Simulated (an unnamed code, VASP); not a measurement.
# Cross-check of H18C11F5 (amorphous poly(vinyl fluoride) at 300 K) between VASP and the unnamed code, part 2 of 2

One calculation is typed for both programs; each brings its own data sets. How far apart do they land? Of the first pair: The structure shown is the start of the unnamed-code relaxation below; VASP solves that cell, so the two are compared at the walk's first step.

VASP 6.6.1 and the unnamed code.

So far. Step 3 (VASP: single point, PBE with D3(BJ), start cell, pair 1): The run ends at a pressure of 5.83 GPa, with forces up to 5.4 eV/Å.

### Step 4. Side by side

Known differences besides the potentials themselves: the cutoff is 420 eV in the unnamed code and 520 eV in VASP (PREC = Accurate, projectors in real space). Total energies have different zeros and are not compared.

Forces on 7 of the 136 atoms, those with the largest forces and the largest differences (eV/Å; atoms numbered as in POSCAR):

```tsv
atom	unnamed code x, y, z	VASP x, y, z
C5	-3.062, 1.600, 1.101	-3.456, 1.728, 0.970
C7	3.204, -2.515, -3.067	3.386, -2.408, -3.493
C25	0.610, -1.166, 3.833	0.357, -1.397, 4.078
C43	-3.355, 0.231, -0.597	-3.724, 0.103, -0.704
F46	3.041, -2.108, 1.375	3.452, -2.248, 1.516
F47	-2.565, 0.470, 4.096	-2.762, 0.383, 4.541
F52	-0.919, 1.435, -4.528	-0.961, 1.549, -4.995
```

The forces differ by 119 meV/Å r.m.s., which is 10.7 % of the r.m.s. force of 1.112 eV/Å (both taken over all components).

### Step 5. The unnamed code: relaxation, PBE with D3(BJ)

This run makes the geometry at which the two programs are then compared.

The structure compared here is the end of the unnamed-code relaxation.

This is the run of step 2 again, met here at its other cell.

### Step 6. VASP: single point, PBE with D3(BJ), relaxed atoms in a fixed cell, pair 2

The same cell, functional, mesh and smearing now go to VASP, with its own data sets.

File INCAR:

```
SYSTEM = H18C11F5
PREC = Accurate
ENCUT = 520
EDIFF = 1E-06
NELM = 120
ISMEAR = -1
SIGMA = 0.025
LREAL = Auto
ALGO = Normal
GGA = PE
IVDW = 12
NBANDS = 289
LORBIT = 11
LWAVE = .FALSE.
LCHARG = .FALSE.
ISIF = 2
LASPH = .TRUE.
GGA_COMPAT = .FALSE.
EFERMI = MIDGAP
```

File POSCAR:

```
H18C11F5
1.0
   10.7810800000      0.0000000000      0.0000000000
    0.0000000000     10.7810800000      0.0000000000
    0.0000000000      0.0000000000     10.7810800000
C F H
44 20 72
Direct
    0.4691000000      0.3599000000      0.2467600000
    0.3762200000      0.2769000000      0.1798800000
    0.2427900000      0.3217400000      0.1877000000
    0.1869600000      0.3376600000      0.3161700000
    0.1703700000      0.2174800000      0.3877800000
    0.0832800000      0.2274200000      0.4984800000
    0.9479300000      0.2486400000      0.4652100000
    0.8919100000      0.1487500000      0.3837000000
    0.7643500000      0.1824900000      0.3346300000
    0.6960400000      0.0780300000      0.2687200000
    0.7437700000      0.0432000000      0.1407200000
    0.6745500000      0.9317900000      0.0883900000
    0.6831900000      0.9112700000      0.9493000000
    0.6436300000      0.0219600000      0.8718500000
    0.6216800000      0.9878600000      0.7370100000
    0.6156200000      0.0936600000      0.6442300000
    0.5012800000      0.1765400000      0.6439800000
    0.4811700000      0.2571900000      0.7574300000
    0.3683600000      0.3407500000      0.7457800000
    0.3505400000      0.4347800000      0.8496600000
    0.4649500000      0.5093300000      0.8850900000
    0.4366300000      0.6213800000      0.9644100000
    0.9759400000      0.2700800000      0.9061100000
    0.9478800000      0.3664800000      0.0060100000
    0.8587400000      0.4662300000      0.9625300000
    0.8117200000      0.5559200000      0.0611200000
    0.9063200000      0.6158900000      0.1471800000
    0.0063400000      0.6910500000      0.0830900000
    0.0908500000      0.7638700000      0.1693400000
    0.1929500000      0.8317600000      0.0994200000
[... 100 atom lines left out ...]
    0.3914100000      0.6546300000      0.3679400000
    0.5486800000      0.6712300000      0.3265400000
    0.4435500000      0.8189000000      0.5434700000
    0.4444900000      0.8927300000      0.2683900000
    0.4197500000      0.9968800000      0.3950600000
    0.3115300000      0.8773200000      0.3656500000
```

File KPOINTS:

```
Automatic mesh
0
Gamma
1 1 1
0 0 0
```

Potentials, in the order of the species: C, F and H (PBE family, release 64).

Run with:

```
$ export OMP_NUM_THREADS=3
$ mpirun -np 1 vasp_gam
```

Numbers of over 12 decimals in the logs are rounded to 6 here.

The program printed:

```text
[... set-up lines as in an earlier step ...]
 entering main loop
       N       E                     dE             d eps       ncg     rms          rms(c)
DAV:   1     0.296926208620E+04    0.29693E+04   -0.21373E+05   586   0.127E+03
DAV:   2    -0.497221945694E+03   -0.34665E+04   -0.33058E+04   731   0.312E+02
DAV:   3    -0.798768345494E+03   -0.30155E+03   -0.29897E+03   716   0.947E+01
DAV:   4    -0.805263367428E+03   -0.64950E+01   -0.64701E+01   732   0.153E+01
[...]
DAV:  17    -0.747390215266E+03   -0.65588E-06   -0.91122E-05   724   0.249E-02    0.142E-02
DAV:  18    -0.747390214366E+03    0.90032E-06   -0.24737E-05   692   0.127E-02    0.533E-03
DAV:  19    -0.747390214053E+03    0.31320E-06   -0.23442E-06   596   0.478E-03
   1 F= -.75421371E+03 E0= -.75421371E+03  d E =0.000000E+00
```

OUTCAR, selected parts (step 6):

```text
  FREE ENERGIE OF THE ION-ELECTRON SYSTEM (eV)
  ---------------------------------------------------
  free  energy   TOTEN  =      -754.2137062182 eV

  energy  without entropy=     -754.2137062182  energy(sigma->0) =     -754.21370622
```

The run ends at a pressure of 0.50 GPa, with forces up to 0.30 eV/Å.

### Step 7. Side by side

Compared:

```tsv
quantity	unnamed code	VASP	difference
gap on the k mesh (eV)	6.364	6.351	+0.013
```

Forces on 7 of the 136 atoms, those with the largest forces and the largest differences (eV/Å; atoms numbered as in POSCAR):

```tsv
atom	unnamed code x, y, z	VASP x, y, z
F46	0.001, 0.002, 0.000	0.257, -0.086, 0.101
F49	0.009, -0.001, 0.003	0.292, -0.069, 0.009
F50	0.002, -0.001, -0.001	0.273, -0.068, -0.079
F52	-0.003, 0.004, 0.000	0.037, 0.183, -0.225
F57	0.000, 0.002, -0.003	0.134, -0.182, 0.188
F61	0.000, 0.005, 0.001	0.091, -0.266, -0.084
F62	0.000, 0.000, -0.001	0.022, -0.261, -0.138
```

The forces differ by 86 meV/Å r.m.s., where the r.m.s. force is 0.004 eV/Å in the unnamed code and 0.086 eV/Å in VASP: the atoms lie near their places of rest in the unnamed code, so a percentage would say little (all taken over all components). A gap on the mesh is an upper bound, since the band edges may lie between its points.

### Step 8. What came out

```yaml
r_m_s_force_difference_single_point_pbe_with_d3_bj_start_cell_pair_1: 11 % of the r.m.s. force
r_m_s_force_difference_single_point_pbe_with_d3_bj_relaxed_atoms_in_a_fixed_cell_pair_2: 86 meV/Å
```

**Reading.** The r.m.s. force difference is 86 meV/Å (single point, PBE with D3(BJ), relaxed atoms in a fixed cell, pair 2), beyond the 12 meV/Å picked in this series as the mark of a large difference. What causes the difference of the single point, PBE with D3(BJ), start cell, pair 1 pair stays open here. What causes the difference of the single point, PBE with D3(BJ), relaxed atoms in a fixed cell, pair 2 pair stays open here. Such differences can come from data sets, numerical settings and the points named under the comparisons, not from the functional's error against experiment.

[Lines on the potential files, build, host, timing and source positions are cut from VASP's logs without a mark.]

[Logs are printed without paths, hosts, clocks, repeated set-up lines and the standing remarks that a program may print on its own settings, such as how far it seeks lower states.]

[Hosts, paths, dates, database ids (printed as entryN), source tags and the programs' standing remarks are cut or masked in the printed files.]

[VASP runs that did not converge can be left out without a line of their own.]
